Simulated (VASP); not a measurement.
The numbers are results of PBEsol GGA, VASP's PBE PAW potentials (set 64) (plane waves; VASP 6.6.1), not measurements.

Input for VASP

**KPOINTS**
```
Automatic
0
Gamma
 7 7 7
0.5 0.5 0.5
```

**INCAR**
```
ALGO = Normal
EDIFF = 1E-6
EDIFFG = -0.01
ENCUT = 300
GGA = PS
IBRION = 2
ISIF = 3
ISMEAR = 0
LASPH = .True.
LCHARG = .False.
LMAXMIX = 4
LREAL = .False.
LWAVE = .False.
NELM = 100
NSW = 50
PREC = Accurate
SIGMA = 0.01
SYSTEM = InP
```

**POSCAR**
```
InP
1
    0.0000000000     2.9519750000     2.9519750000
    2.9519750000     0.0000000000     2.9519750000
    2.9519750000     2.9519750000     0.0000000000
In P
1 1
Direct
 -0.0002990000   0.0060920000  -0.0019170000
  0.2502990000   0.2439080000   0.2519170000
```

POTCAR, in this order: In_d P (PBE.64 set). Program: vasp_std.

The resulting files:

File OUTCAR:
```
 ion  position               nearest neighbor table
   1  1.000  0.006  0.998-   2 2.53   2 2.54   2 2.55   2 2.60
   2  0.250  0.244  0.252-   1 2.53   1 2.54   1 2.55   1 2.60
  LATTYP: Found a face centered cubic cell.
 ALAT       =     5.9039500000
 Subroutine PRICEL returns:
 Original cell was already a primitive cell.
 Subroutine GETGRP returns: Found  1 space group operations
The static configuration has the point symmetry C_1 .
The dynamic configuration has the point symmetry C_1 .
 Subroutine INISYM returns: Found  1 space group operations
 Subroutine IBZKPT returns following result:
 Found    688 irreducible k-points:

 Following reciprocal coordinates:
            Coordinates               Weight
  0.071429  0.071429  0.071429      2.000000
  0.071429  0.000000  0.000000      2.000000
  0.000000  0.000000 -0.071429      2.000000
  0.000000  0.071429  0.000000      2.000000
  0.214286  0.071429  0.071429      2.000000
  0.071429  0.214286  0.071429      2.000000
  0.071429  0.071429  0.214286      2.000000
  0.071429  0.000000 -0.142857      2.000000
  0.214286  0.142857  0.142857      2.000000
  0.071429 -0.142857  0.000000      2.000000
  0.000000  0.142857 -0.071429      2.000000
  0.142857  0.000000 -0.071429      2.000000
 -0.142857 -0.142857 -0.214286      2.000000
  0.142857  0.214286  0.142857      2.000000
  0.000000  0.071429 -0.142857      2.000000
 -0.142857  0.071429  0.000000      2.000000
  0.357143  0.071429  0.071429      2.000000
  0.071429  0.357143  0.071429      2.000000
  0.071429  0.071429  0.357143      2.000000
  0.071429  0.000000 -0.285714      2.000000
  0.357143  0.285714  0.285714      2.000000
  0.071429 -0.285714  0.000000      2.000000
  0.000000  0.285714 -0.071429      2.000000
  0.285714  0.000000 -0.071429      2.000000
...
```

File OSZICAR:
```
       N       E                     dE             d eps       ncg     rms          rms(c)
DAV:   1     0.933123887740E+02    0.93312E+02   -0.63742E+03 18045   0.103E+03
DAV:   2    -0.348134018675E+01   -0.96794E+02   -0.94075E+02 19108   0.270E+02
DAV:   3    -0.939763090541E+01   -0.59163E+01   -0.58805E+01 23288   0.747E+01
DAV:   4    -0.953453154658E+01   -0.13690E+00   -0.13684E+00 21889   0.127E+01
DAV:   5    -0.954024689876E+01   -0.57154E-02   -0.57152E-02 25327   0.213E+00    0.533E+00
DAV:   6    -0.918079513218E+01    0.35945E+00   -0.67896E-01 26448   0.153E+01    0.321E+00
DAV:   7    -0.914859683874E+01    0.32198E-01   -0.16087E-01 23931   0.378E+00    0.110E+00
DAV:   8    -0.914578987689E+01    0.28070E-02   -0.14196E-02 22274   0.165E+00    0.335E-01
DAV:   9    -0.914598447021E+01   -0.19459E-03   -0.16255E-03 22945   0.593E-01    0.172E-01
DAV:  10    -0.914600223873E+01   -0.17769E-04   -0.16078E-04 24723   0.109E-01    0.116E-01
DAV:  11    -0.914602096258E+01   -0.18724E-04   -0.16609E-05 20950   0.390E-02    0.385E-02
DAV:  12    -0.914602389759E+01   -0.29350E-05   -0.18562E-05 21903   0.868E-02    0.148E-02
DAV:  13    -0.914602394515E+01   -0.47566E-07   -0.99468E-07 12929   0.966E-03
   1 F= -.91460239E+01 E0= -.91460239E+01  d E =-.914602E+01
       N       E                     dE             d eps       ncg     rms          rms(c)
DAV:   1    -0.926964874017E+01   -0.12362E+00   -0.45079E+00 22308   0.357E+01    0.242E+00
DAV:   2    -0.917345654773E+01    0.96192E-01   -0.37525E-01 22378   0.125E+01    0.844E-01
DAV:   3    -0.915468902127E+01    0.18768E-01   -0.65865E-02 23350   0.517E+00    0.415E-01
DAV:   4    -0.915436490575E+01    0.32412E-03   -0.54953E-03 24960   0.701E-01    0.294E-01
DAV:   5    -0.915422109142E+01    0.14381E-03   -0.41103E-04 28767   0.457E-01    0.550E-02
DAV:   6    -0.915422986835E+01   -0.87769E-05   -0.66223E-05 22540   0.879E-02    0.254E-02
DAV:   7    -0.915422946271E+01    0.40564E-06   -0.66555E-06 21993   0.335E-02
   2 F= -.91542295E+01 E0= -.91542295E+01  d E =-.820552E-02
       N       E                     dE             d eps       ncg     rms          rms(c)
DAV:   1    -0.916203623527E+01   -0.78064E-02   -0.28351E-01 22318   0.950E+00    0.559E-01
DAV:   2    -0.915651084120E+01    0.55254E-02   -0.21167E-02 22333   0.287E+00    0.210E-01
DAV:   3    -0.915531100102E+01    0.11998E-02   -0.42765E-03 22978   0.135E+00    0.899E-02
DAV:   4    -0.915529011525E+01    0.20886E-04   -0.34970E-04 22451   0.185E-01    0.624E-02
DAV:   5    -0.915527432214E+01    0.15793E-04   -0.25061E-05 28425   0.926E-02    0.226E-02
DAV:   6    -0.915527335599E+01    0.96615E-06   -0.40863E-06 20339   0.250E-02
   3 F= -.91552734E+01 E0= -.91552734E+01  d E =-.924941E-02
       N       E                     dE             d eps       ncg     rms          rms(c)
DAV:   1    -0.915707879118E+01   -0.18045E-02   -0.12066E-01 27382   0.355E+00    0.206E-01
DAV:   2    -0.915623601492E+01    0.84278E-03   -0.27477E-03 23748   0.941E-01    0.940E-02
DAV:   3    -0.915598467061E+01    0.25134E-03   -0.66011E-04 25034   0.485E-01    0.379E-02
DAV:   4    -0.915597650067E+01    0.81699E-05   -0.89099E-05 24103   0.991E-02    0.270E-02
DAV:   5    -0.915597400172E+01    0.24989E-05   -0.35702E-06 21893   0.338E-02    0.101E-02
DAV:   6    -0.915597381017E+01    0.19156E-06   -0.12300E-06 12197   0.121E-02
   4 F= -.91559738E+01 E0= -.91559738E+01  d E =-.700454E-03
       N       E                     dE             d eps       ncg     rms          rms(c)
DAV:   1    -0.915781153387E+01   -0.18375E-02   -0.17056E-01 27392   0.422E+00    0.244E-01
DAV:   2    -0.915663217437E+01    0.11794E-02   -0.38539E-03 23743   0.111E+00    0.112E-01
DAV:   3    -0.915627972680E+01    0.35245E-03   -0.92558E-04 25038   0.573E-01    0.445E-02
DAV:   4    -0.915626879237E+01    0.10934E-04   -0.12521E-04 24091   0.118E-01    0.318E-02
DAV:   5    -0.915626558966E+01    0.32027E-05   -0.59063E-06 27767   0.396E-02    0.130E-02
DAV:   6    -0.915626526806E+01    0.32160E-06   -0.48957E-07 10237   0.128E-02
   5 F= -.91562653E+01 E0= -.91562653E+01  d E =-.991912E-03
       N       E                     dE             d eps       ncg     rms          rms(c)
DAV:   1    -0.916071455010E+01   -0.44490E-02   -0.15624E-01 25101   0.452E+00    0.374E-01
DAV:   2    -0.915769027877E+01    0.30243E-02   -0.70470E-03 23133   0.142E+00    0.187E-01
DAV:   3    -0.915653236484E+01    0.11579E-02   -0.27074E-03 27538   0.929E-01    0.678E-02
DAV:   4    -0.915651276014E+01    0.19605E-04   -0.35952E-04 22413   0.208E-01    0.393E-02
DAV:   5    -0.915650814332E+01    0.46168E-05   -0.28117E-05 28023   0.876E-02    0.167E-02
DAV:   6    -0.915650846183E+01   -0.31851E-06   -0.37233E-06 17298   0.236E-02
   6 F= -.91565085E+01 E0= -.91565085E+01  d E =-.243194E-03
       N       E                     dE             d eps       ncg     rms          rms(c)
DAV:   1    -0.915678746465E+01   -0.27932E-03   -0.93985E-03 24893   0.112E+00    0.919E-02
DAV:   2    -0.915660813389E+01    0.17933E-03   -0.42393E-04 23448   0.360E-01    0.459E-02
DAV:   3    -0.915653827311E+01    0.69861E-04   -0.16598E-04 28079   0.236E-01    0.164E-02
DAV:   4    -0.915653622302E+01    0.20501E-05   -0.21591E-05 22154   0.522E-02    0.927E-03
DAV:   5    -0.915653546932E+01    0.75370E-06   -0.92071E-07 11039   0.217E-02
   7 F= -.91565355E+01 E0= -.91565355E+01  d E =-.270201E-03
```

### OUTCAR
```
------------------------ aborting loop because EDIFF is reached ----------------------------------------
  FORCE on cell =-STRESS in cart. coord.  units (eV):
  Direction    XX          YY          ZZ          XY          YZ          ZX
  --------------------------------------------------------------------------------------
  Total       -0.0089510     -0.0095938     -0.0080932      0.0058687      0.0026117      0.0031949
  in kB       -0.2837207     -0.3040957     -0.2565337      0.1860217      0.0827826      0.1012682
  external PRESSURE =      -0.2814500 kB  Pullay stress =       0.0000000 kB
  volume of cell :       50.55
      direct lattice vectors                 reciprocal lattice vectors
    -0.000638814  2.934651408  2.934297580    -0.170342124  0.170356578  0.170382860
     2.934387125 -0.000512135  2.934197618     0.170371375 -0.170338933  0.170396564
     2.934259974  2.934414883 -0.000403801     0.170385589  0.170383403 -0.170366854
  FREE ENERGIE OF THE ION-ELECTRON SYSTEM (eV)
  ---------------------------------------------------
  free  energy   TOTEN  =        -9.1565354693 eV

  energy  without entropy=       -9.1565354693  energy(sigma->0) =       -9.15653547

 reached required accuracy - stopping structural energy minimisation
```
(Selected blocks of OUTCAR.)

File CONTCAR:
```
InP
   1.00000000000000
    -0.0006388139695054    2.9346514079343602    2.9342975798979070
     2.9343871250328206   -0.0005121347161202    2.9341976180793754
     2.9342599737303732    2.9344148832925905   -0.0004038010175826
  In              P
     1     1
Direct
     0.9999939756732344    0.0000006304727282    0.9999996868379095
     0.2500060243267655    0.2499993695272718    0.2500003131620905
```

At this cut-off the stress carries a Pulay error, which pulls relaxed volumes low.

The structure comes from a computed database's InP entry; how it stands against other phases isn't given here. In the starting cell atoms are displaced from their ideal sites. This run relaxes it. The run is one of a series of settings (EDIFFG = -0.01, IBRION = 2, ISIF = 3, NSW = 50 against the base run), some of them coarse on purpose.
